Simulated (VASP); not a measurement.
Consider the following.

```yaml
crystal:
  lattice:
    - [0.00000, 1.87821, 1.87821]
    - [1.87821, 0.00000, 1.87821]
    - [1.87821, 1.87821, 0.00000]
  atoms:
    - { symbol: Fe, position: [0.00000, 0.00000, 0.00000] }
    - { symbol: H, position: [0.50000, 0.50000, 0.50000] }
```

All values below come from PBE GGA, VASP's PBE PAW potentials (set 64) (plane waves; VASP). Settings: 400 eV cut-off, 15×15×15 Γ-centred mesh, first-order Methfessel-Paxton smearing of 0.10 eV, potentials Fe H.

The run has a spin-polarised start.

Question: Predict the cell moment, energy per atom (σ→0), band gap (on the k-mesh) with the smallest direct gap where there is one.

Answer: 
- band gap (on the k-mesh): none (metal, semimetal or under 0.01 eV)
- cell moment: 2.11 μB
- energy per atom (σ→0): -5796 meV/atom

Question: Give the moment on each site (PAW-sphere projection).

Answer: 
```csv
site,moment (μB)
Fe1,2.14
H2,-0.02
```

Only differences to runs with the same potentials and settings are physical.

The structure comes from a computed database's FeH entry (Fm-3m); how it stands against other phases isn't given here. It was relaxed first. The start is the result of an earlier pass.
